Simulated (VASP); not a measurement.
Consider the following.

```xyz
12
Lattice="4.5043 0.0000 0.0000 0.0000 6.3701 0.0000 0.0000 0.0000 28.6320" Properties=species:S:1:pos:R:3 pbc="T T T"
Sn     0.0000     0.0000     8.8249
Sn     2.2522     3.1851    10.7118
Sn     0.0000     0.0000    13.3251
Sn     2.2522     3.1851    15.3069
Sn     0.0000     0.0000    17.9202
Sn     2.2522     3.1851    19.8070
Te     2.2522     0.0000    10.7975
Te     0.0000     3.1851     8.7381
Te     2.2522     0.0000    15.3520
Te     0.0000     3.1851    13.2800
Te     2.2522     0.0000    19.8939
Te     0.0000     3.1851    17.8344
```

Level of theory: r2SCAN meta-GGA, VASP's PBE PAW potentials (set 64) (plane waves; VASP 6.6.1). Run with PREC = Normal, EDIFF = 1E-5, 400 eV cut-off, 5×3×1 Γ-centred mesh, Gaussian smearing of 0.050 eV, potentials Sn_d Te.

### Question
The ions are relaxed in the fixed cell with the starting symmetry kept, so they can move only along the surface normal. Predict the relaxed structure.

### Answer

```xyz
12
Lattice="4.5043 0.0000 0.0000 0.0000 6.3701 0.0000 0.0000 0.0000 28.6320" Properties=species:S:1:pos:R:3 pbc="T T T"
Sn     0.0000     0.0000     8.7791
Sn     2.2522     3.1851    10.5148
Sn     0.0000     0.0000    13.4229
Sn     2.2522     3.1851    15.2091
Sn     0.0000     0.0000    18.1172
Sn     2.2522     3.1851    19.8528
Te     2.2522     0.0000    10.7688
Te     0.0000     3.1851     8.5286
Te     2.2522     0.0000    15.4465
Te     0.0000     3.1851    13.1855
Te     2.2522     0.0000    20.1034
Te     0.0000     3.1851    17.8632
```

### Question
How much energy does the relaxation gain?

### Answer
The energy (σ→0) changes by -7.7 meV/atom, in 20 ionic steps.

The cell is a thin slab with vacuum, built from SnTe (rock salt, which distorts at low temperature): (110) face. The starting layers are already paired rather than evenly spaced as in the bulk, so the energy gained is not the full relaxation energy of a bulk-cut surface. In-plane distortions, which the symmetry forbids here, were not tested.
